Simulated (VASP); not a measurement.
# SiB (P1) in VASP: notebook

One crystal, SiB, is run at these levels: PBE, r2SCAN; tasks: relaxation of cell and atoms, single point.

Program: VASP 6.6.1. These are calculated values, not measurements. Logs are shortened: lines on timing, memory, paths and dates and some standing lists are left out, and cuts for length are marked.

**1. Starting point**

The typed cell holds 8 atoms: a = 3.405 Å, b = 3.432 Å, c = 9.587 Å, α = 83.88°, β = 84.73°, γ = 60.72°.

The cell was built by a generator and needn't be a form met in nature.

**2. Relaxation of cell and atoms, PBE**

Input file INCAR:

```
SYSTEM = SiB
PREC     = Accurate       ! precision mode
ENCUT    = 520            ! plane-wave cutoff, eV
EDIFF    = 1E-6           ! SCF threshold, eV
ISMEAR   = 0              ! smearing method
SIGMA    = 0.1            ! smearing width, eV
LREAL    = .False.        ! projectors in reciprocal space
LASPH    = .True.         ! aspherical terms in the spheres
NELM     = 120            ! most SCF steps
ALGO     = Normal         ! electronic algorithm
ISIF     = 3              ! what is computed and relaxed
LWAVE    = .False.        ! write WAVECAR
LCHARG   = .False.        ! write CHGCAR
GGA      = PE             ! functional
IBRION   = 2              ! ionic algorithm
NSW      = 90             ! ionic steps
EDIFFG   = -0.01          ! ionic threshold
KPAR     = 4
```

Input file KPOINTS:

```
Automatic mesh
0
Gamma
  10 10 4
  0 0 0
```

Input file POSCAR:

```
SiB
1.0
    3.4052718300      0.0000000000      0.0000000000
    1.6787116200      2.9934329700      0.0000000000
    0.8798549400      0.6792338300      9.5224188700
Si B
4 4
Direct
    0.9374588400      0.2376348000      0.8795318800
    0.1541530700      0.9311780800      0.1237227500
    0.4301148400      0.5807863600      0.6414047500
    0.1723627000      0.9304969400      0.3768360000
    0.7740904300      0.9270595400      0.5790072100
    0.4935288700      0.2538799100      0.4320581400
    0.2711532100      0.5753172500      0.8683855900
    0.4772032100      0.3036012800      0.0538532100
```

Potentials or basis: VASP PAW PBE potentials, release 64 (Si, B).

Run with:

```bash
$ cat potpaw_PBE.64/Si/POTCAR potpaw_PBE.64/B/POTCAR > POTCAR
$ mpirun -np 4 vasp_std > vasp.out
```

OUTCAR:

```text
SYSTEM = SiB
   PREC = Accurate
   ENCUT = 520
   EDIFF = 1E-6
   ISMEAR = 0
   LREAL = .False.
   LASPH = .True.
   NELM = 120
   ISIF = 3
   GGA = PE
   IBRION = 2
   NSW = 90
   EDIFFG = -0.01

 ion  position               nearest neighbor table
   1  0.937  0.238  0.880-   7 1.97   7 1.99   7 1.99   8 2.13   2 2.48   3 2.78   3 3.13
   2  0.154  0.931  0.124-   8 2.04   8 2.09   8 2.15   4 2.43   1 2.48
   3  0.430  0.581  0.641-   5 2.06   5 2.06   5 2.09   7 2.19   6 2.34   4 2.72   1 2.78   1 3.13

   4  0.172  0.930  0.377-   6 2.03   6 2.06   6 2.06   5 2.26   2 2.43   3 2.72
   5  0.774  0.927  0.579-   6 1.74   3 2.06   3 2.06   3 2.09   4 2.26
   6  0.494  0.254  0.432-   5 1.74   4 2.03   4 2.06   4 2.06   3 2.34
   7  0.271  0.575  0.868-   8 1.94   1 1.97   1 1.99   1 1.99   3 2.19
   8  0.477  0.304  0.054-   7 1.94   2 2.04   2 2.09   1 2.13   2 2.15

  LATTYP: Found a triclinic cell.
 ALAT       =     3.4320130607
 B/A-ratio  =     1.0068928508
 C/A-ratio  =     2.7934254935
 COS(alpha) =     0.0155183286
 COS(beta)  =     0.1066853487
 COS(gamma) =     0.5111546427

  Lattice vectors:

 A1 = (   1.6787116200,   2.9934329700,   0.0000000000)
 A2 = (  -1.7265602100,   2.9934329700,   0.0000000000)
 A3 = (   0.8798549400,   0.6792338300,   9.5224188700)

Analysis of symmetry for initial positions (statically):
=====================================================================
 Subroutine PRICEL returns:
 Original cell was already a primitive cell.

 Routine SETGRP: Setting up the symmetry group for a
 triclinic supercell.

 Subroutine GETGRP returns: Found  1 space group operations
 (whereof  1 operations were pure point group operations)
 out of a pool of  2 trial point group operations.

The static configuration has the point symmetry C_1 .

Analysis of symmetry for dynamics (positions and initial velocities):
=====================================================================
 Subroutine PRICEL returns:
 Original cell was already a primitive cell.

 Routine SETGRP: Setting up the symmetry group for a
 triclinic supercell.

 Subroutine GETGRP returns: Found  1 space group operations
 (whereof  1 operations were pure point group operations)
 out of a pool of  2 trial point group operations.

The dynamic configuration has the point symmetry C_1 .

 Subroutine INISYM returns: Found  1 space group operations
 (whereof  1 operations are pure point group operations),
 and found     1 'primitive' translations

----------------------------------------------------------------------------------------

                                     Primitive cell

  volume of cell :      97.0663

  direct lattice vectors                    reciprocal lattice vectors
     3.405271830  0.000000000  0.000000000     0.293662312 -0.164685276 -0.015386891
     1.678711620  2.993432970  0.000000000     0.000000000  0.334064604 -0.023828817
     0.879854940  0.679233830  9.522418870     0.000000000  0.000000000  0.105015334

  length of vectors
     3.405271830  3.432013061  9.587072778     0.337039390  0.334913380  0.105015334

  position of ions in fractional coordinates (direct lattice)
     0.937458840  0.237634800  0.879531880
     0.154153070  0.931178080  0.123722750
     0.430114840  0.580786360  0.641404750
     0.172362700  0.930496940  0.376836000
     0.774090430  0.927059540  0.579007210
     0.493528870  0.253879910  0.432058140
     0.271153210  0.575317250  0.868385590
     0.477203210  0.303601280  0.053853210

  ion indices of the primitive-cell ions
   primitive index   ion index
                 1           1
                 2           2
                 3           3
                 4           4
                 5           5
                 6           6
                 7           7
                 8           8

----------------------------------------------------------------------------------------

 KPOINTS: Automatic mesh

Automatic generation of k-mesh.
 Grid dimensions read from file:
 generate k-points for:   10   10    4

 Generating k-lattice:

  Cartesian coordinates                     Fractional coordinates (reciprocal lattice)
     0.029366231 -0.016468528 -0.001538689     0.100000000 -0.000000000  0.000000000
     0.000000000  0.033406460 -0.002382882     0.000000000  0.100000000 -0.000000000
     0.000000000  0.000000000  0.026253834     0.000000000  0.000000000  0.250000000

  Length of vectors
     0.033703939  0.033491338  0.026253834

  Shift w.r.t. Gamma in fractional coordinates (k-lattice)
     0.000000000  0.000000000  0.000000000

 Subroutine IBZKPT returns following result:
 ===========================================

 Found    204 irreducible k-points:

 Following reciprocal coordinates:
            Coordinates               Weight
  0.000000  0.000000  0.000000      1.000000
  0.100000  0.000000 -0.000000      2.000000
  0.200000  0.000000 -0.000000      2.000000
  0.300000 -0.000000  0.000000      2.000000
  0.400000  0.000000 -0.000000      2.000000
  0.500000 -0.000000 -0.000000      1.000000
[... 16 lines left out ...]
 -0.400000  0.200000 -0.000000      2.000000
 -0.300000  0.200000 -0.000000      2.000000
 [... further k-points ...]
   k-points           NKPTS =    204   k-points in BZ     NKDIM =    204   number of bands    NBANDS=     19
   number of dos      NEDOS =    301   number of ions     NIONS =      8
   total plane-waves  NPLWV =  56448
   dimension x,y,z NGX =    28 NGY =   28 NGZ =   72
   dimension x,y,z NGXF=    56 NGYF=   56 NGZF=  144
   ions per type =               4   4
   NGX,Y,Z   is equivalent  to a cutoff of  13.67, 13.56, 12.49 a.u.
   NGXF,Y,Z  is equivalent  to a cutoff of  27.34, 27.13, 24.97 a.u.
 SYSTEM =  SiB
   PREC   = accura    normal or accurate (medium, high low for compatibility)
   ISTART =      0    job   : 0-new  1-cont  2-samecut
   ICHARG =      2    charge: 1-file 2-atom 10-const
   ISPIN  =      1    spin polarized calculation?
   LNONCOLLINEAR =      F non collinear calculations
   LSORBIT =      F    spin-orbit coupling
   LASPH  =      T    aspherical Exc in radial PAW
   ENCUT  =  520.0 eV  38.22 Ry    6.18 a.u.   6.33  6.38 17.83*2*pi/ulx,y,z
   NELM   =    120;   NELMIN=  2; NELMDL= -5     # of ELM steps
   EDIFF  = 0.1E-05   stopping-criterion for ELM
   LREAL  =      F    real-space projection
   EDIFFG = -.1E-01   stopping-criterion for IOM
   NSW    =     90    number of steps for IOM
   IBRION =      2    ionic relax: 0-MD 1-quasi-New 2-CG
   NFREE  =      1    steps in history (QN), initial steepest desc. (CG)
   ISIF   =      3    stress and relaxation
   ISYM   =      2    0-nonsym 1-usesym 2-fastsym
   POTIM  = 0.5000    time-step for ionic-motion
   TEBEG  =    0.0;   TEEND  =   0.0 temperature during run
   PSTRESS=    0.0 pullay stress
   NELECT =      28.0000    total number of electrons
   NUPDOWN=      -1.0000    fix difference up-down
   EMIN   =  10.00;   EMAX   =-10.00  energy-range for DOS
   EFERMI =   0.00;   METHOD = LEGACY
   ISMEAR =     0;   SIGMA  =   0.10  broadening in eV -4-tet -1-fermi 0-gaus
   EFERMI_NEDOS =   21; number of points for ismear=-14 and -15
   IALGO  =     38    algorithm
   IMIX   =      4    mixing-type and parameters
     AMIX     =   0.40;   BMIX     =  1.00
     AMIX_MAG =   1.60;   BMIX_MAG =  1.00
  volume/ion in A,a.u.               =      12.13        81.88
  Fermi-wavevector in a.u.,A,eV,Ry     =   1.081695  2.044106 15.919675  1.170063
  Thomas-Fermi vector in A             =   2.217717
   LORBIT       =      0    0 simple, 1 ext, 2 COOP (PROOUT), +10 PAW based schemes
   GGA     = PE    functional components
   LHFCALC =     F    Hartree Fock is set to
   AEXX    =    0.0000 exact exchange contribution
   IVDW    =     0    specifies the selected vdW correction
   LEPSILON=     F    determine dielectric tensor
   LRPA    =     F    only Hartree local field effects (RPA)
 conjugate gradient relaxation of ions
 non-spin polarized calculation
 Gauss-broadening in eV      SIGMA  =   0.10
  energy-cutoff  :      520.00
  volume of cell :       97.07
 maximum number of plane-waves:      2635
 NGX is ok and might be reduce to    28
   NGX = 13   NGY = 13   NGZ = 35

--------------------------------------- Ionic step        1  -------------------------------------------

 number of electron      28.0000000 magnetization

 Free energy of the ion-electron system (eV)
  ---------------------------------------------------
  ext. energy  EPLUGINS =         0.00000000
  ---------------------------------------------------
  free energy    TOTEN  =       -46.16932583 eV

  energy without entropy =      -46.16306872  energy(sigma->0) =      -46.16619727

------------------------ aborting loop because EDIFF is reached ----------------------------------------

  FORCE on cell =-STRESS in cart. coord.  units (eV):
  Direction    XX          YY          ZZ          XY          YZ          ZX
  --------------------------------------------------------------------------------------
  -------------------------------------------------------------------------------------
  Total        0.1821799      0.1843927     -0.1265796     -0.0184462     -0.0507716      0.0324347
  in kB        3.0070621      3.0435875     -2.0893228     -0.3044733     -0.8380360      0.5353673
  external PRESSURE =       1.3204423 kB  Pullay stress =       0.0000000 kB
[... 107 lines left out ...]
  FREE ENERGIE OF THE ION-ELECTRON SYSTEM (eV)
  ---------------------------------------------------
  free  energy   TOTEN  =       -46.1698801414 eV

  energy  without entropy=      -46.1639127669  energy(sigma->0) =      -46.16689645

[... ionic steps 4 to 15 ...]

--------------------------------------- Ionic step       16  -------------------------------------------

 number of electron      28.0000000 magnetization

------------------------ aborting loop because EDIFF is reached ----------------------------------------
[... 79 lines left out ...]
--------------------------------------- Ionic step       18  -------------------------------------------

 number of electron      28.0000000 magnetization

 Free energy of the ion-electron system (eV)
  ---------------------------------------------------
  ext. energy  EPLUGINS =         0.00000000
  ---------------------------------------------------
  free energy    TOTEN  =       -46.17057675 eV

  energy without entropy =      -46.16501210  energy(sigma->0) =      -46.16779442

 E-fermi :   7.2159     XC(G=0): -10.6756

 val. band max:        7.2114110013   @ k =   0.0000   0.5000   0.5000
 cond. band min:       7.2190245935   @ k =  -0.3000   0.4000   0.2500
 fundamental gap:      0.0076135922
 Fermi energy:         7.2159115159

 k-point     1 :       0.0000    0.0000    0.0000
  band No.  band energies     occupation
      1      -6.8685      2.00000
      2      -5.9994      2.00000
      3      -4.1569      2.00000
      4      -1.0337      2.00000
      5      -0.0643      2.00000
      6       4.6240      2.00000
[... 505 lines left out ...]
      6       0.8556      2.00000
[... 11 lines left out ...]
     18      10.7191      0.00000
     19      11.3723      0.00000

 [... further k-points ...]

------------------------ aborting loop because EDIFF is reached ----------------------------------------

  FORCE on cell =-STRESS in cart. coord.  units (eV):
  Direction    XX          YY          ZZ          XY          YZ          ZX
  --------------------------------------------------------------------------------------
  -------------------------------------------------------------------------------------
  Total        0.0058123      0.0071988      0.0126439     -0.0068984     -0.0084849     -0.0005270
  in kB        0.0959474      0.1188354      0.2087213     -0.1138760     -0.1400662     -0.0087002
  external PRESSURE =       0.1411680 kB  Pullay stress =       0.0000000 kB
[... 23 lines left out ...]
  FREE ENERGIE OF THE ION-ELECTRON SYSTEM (eV)
  ---------------------------------------------------
  free  energy   TOTEN  =       -46.1705767457 eV

  energy  without entropy=      -46.1650120993  energy(sigma->0) =      -46.16779442

 reached required accuracy - stopping structural energy minimisation
```

It took 7.6 min on 4 MPI ranks of Intel Xeon Platinum 8488C (Sapphire Rapids), shared host; peak memory 0.43 GiB.

Results:

```yaml
Free_energy: -46.1706 eV
Relaxed_volume: 12.13 Å³/atom
Relaxed_cell: a = 3.407 Å, b = 3.437 Å, c = 9.567 Å, α = 83.90°, β = 84.64°, γ = 60.74°
Space_group_after_relaxing_to_0.05_Å: P1 (No. 1)
Energy_gained_by_relaxing: 0.2 meV/atom
Ionic_steps: 18
Pressure_after_relaxing: 0.0 GPa
Largest_force_after_relaxing: 0.009 eV/Å
Band_gap_on_the_k_mesh: none (metal or under the smearing width)
```

Forces on the atoms (eV/Å):
```
Si  -0.004  0.002 -0.001
Si  -0.008 -0.001  0.001
Si  -0.004  0.004 -0.001
Si  -0.001  0.000 -0.004
B    0.000 -0.002  0.000
B    0.006  0.001  0.000
B    0.002 -0.001  0.001
B    0.008 -0.003  0.004
```

The path:
```
step  energy change (eV)  largest force (eV/Å)  pressure (GPa)  volume (Å³)
   1              0.0000                0.0492            0.13        97.07
   2             -0.0006                0.0333           -0.09        97.21
   3             -0.0006                0.0337           -0.11        97.22
   4             -0.0008                0.0205           -0.02        97.15
   5             -0.0008                0.0226            0.00        97.13
   6             -0.0009                0.0152            0.03        97.11
   7             -0.0009                0.0161            0.03        97.10
   8             -0.0010                0.0159           -0.01        97.12
   9             -0.0010                0.0270           -0.05        97.14
  10             -0.0010                0.0195           -0.03        97.12
  11             -0.0011                0.0190            0.03        97.07
  12             -0.0011                0.0140            0.03        97.07
  13             -0.0011                0.0142            0.02        97.07
  14             -0.0012                0.0113           -0.01        97.08
  15             -0.0012                0.0154           -0.03        97.09
  16             -0.0012                0.0103           -0.01        97.07
  17             -0.0012                0.0131            0.03        97.05
  18             -0.0013                0.0094            0.01        97.06
```

Final structure:
```
CELL_PARAMETERS angstrom
3.40719 0.00006 0.00225
1.67971 2.99806 -0.00127
0.88665 0.67273 9.50155
ATOMIC_POSITIONS crystal
Si 0.93786 0.23627 0.87978
Si 0.15173 0.92752 0.12380
Si 0.43303 0.58202 0.64085
Si 0.17289 0.93311 0.37736
B 0.77573 0.92910 0.57895
B 0.49318 0.25708 0.43226
B 0.27079 0.57467 0.86783
B 0.47486 0.30017 0.05397
```

**3. Relaxation of cell and atoms, PBE**

Changes to INCAR since step 2:

```diff
@@ -3,3 +3,3 @@
 ENCUT    = 520            ! plane-wave cutoff, eV
-EDIFF    = 1E-6           ! SCF threshold, eV
+EDIFF    = 1E-7           ! SCF threshold, eV
 ISMEAR   = 0              ! smearing method
@@ -15,4 +15,5 @@
 IBRION   = 2              ! ionic algorithm
-NSW      = 90             ! ionic steps
-EDIFFG   = -0.01          ! ionic threshold
+NSW      = 60             ! ionic steps
+EDIFFG   = -0.005         ! ionic threshold
+POTIM    = 0.3            ! step
 KPAR     = 4
```

KPOINTS is that of step 2.

Input file POSCAR:

```
SiB                                     
1.0
    3.4071850592      0.0000573899      0.0022538657
    1.6797055707      2.9980584285     -0.0012654342
    0.8866523981      0.6727323402      9.5015495240
  Si              B             
     4     4
Direct
     0.9378635179463242    0.2362693076163102    0.8797795143492148
     0.1517284005471033    0.9275224557435233    0.1237978287934363
     0.4330286236928352    0.5820215180289705    0.6408501024495805
     0.1728871140406450    0.9331138721111282    0.3773630282064071
     0.7757263385759707    0.9290953996762581    0.5789492590018956
     0.4931825934796650    0.2570846821716520    0.4322592882904289
     0.2707934632730384    0.5746738153631830    0.8678314054519826
     0.4748551184444185    0.3001731092889781    0.0539691034570567
```

Potentials or basis: VASP PAW PBE potentials, release 64 (Si, B).

Run with:

```bash
$ cat potpaw_PBE.64/Si/POTCAR potpaw_PBE.64/B/POTCAR > POTCAR
$ mpirun -np 4 vasp_std > vasp.out
```

It took 1.9 min on 4 MPI ranks of Intel Xeon Platinum 8488C (Sapphire Rapids), shared host; peak memory 0.44 GiB.

Results (log left out):

| Property | Result |
| --- | --- |
| Free energy | -46.1706 eV |
| Relaxed volume | 12.13 Å³/atom |
| Relaxed cell | a = 3.407 Å, b = 3.437 Å, c = 9.567 Å, α = 83.91°, β = 84.65°, γ = 60.74° |
| Space group after relaxing (to 0.05 Å) | P1 (No. 1) |
| Energy gained by relaxing | 0.0 meV/atom |
| Ionic steps | 3 |
| Pressure after relaxing | 0.0 GPa |
| Largest force after relaxing | 0.005 eV/Å |
| Band gap on the k mesh | none (metal or under the smearing width) |

Forces in eV/Å, atoms in the order of the input:
```
Si   0.002 -0.002 -0.001
Si  -0.001  0.000 -0.002
Si  -0.001  0.002 -0.002
Si   0.003  0.000 -0.001
B   -0.002  0.002 -0.001
B    0.002 -0.001  0.000
B   -0.002  0.000  0.002
B   -0.002 -0.001  0.004
```

Final structure:
```
Si B
1.0
     3.40734   -0.00013    0.00223
     1.67962    2.99811   -0.00148
     0.88658    0.67208    9.50239
Si B
4 4
Direct
  0.93778 0.23632 0.87977
  0.15159 0.92750 0.12381
  0.43292 0.58211 0.64085
  0.17288 0.93312 0.37734
  0.77575 0.92906 0.57895
  0.49329 0.25710 0.43226
  0.27084 0.57465 0.86784
  0.47502 0.30010 0.05400
```

Levels at points of the mesh, in eV from the Fermi level:
```
           k point  band 12  band 13  band 14  band 15  band 16  band 17
(0.00, 0.00, 0.00)    -0.98    -0.28     0.33     0.67     2.82     3.03
(0.50, 0.00, 0.00)    -3.06    -1.57    -1.39     1.04     1.25     1.51
(0.00, 0.50, 0.00)    -3.21    -1.84    -1.38     0.75     1.38     1.98
(0.50, 0.50, 0.00)    -2.96    -2.54    -1.12    -0.42     1.39     1.75
(0.00, 0.00, 0.50)    -0.95     0.22     0.69     1.44     2.91     2.94
(0.50, 0.00, 0.50)    -2.00    -1.85    -1.25     0.12     0.45     1.46
(0.00, 0.50, 0.50)    -2.25    -1.75    -1.53     0.00     1.07     1.53
(0.50, 0.50, 0.50)    -2.69    -2.60    -2.07    -0.17     1.14     2.44
```

(Part 1 of 2 ends here.)
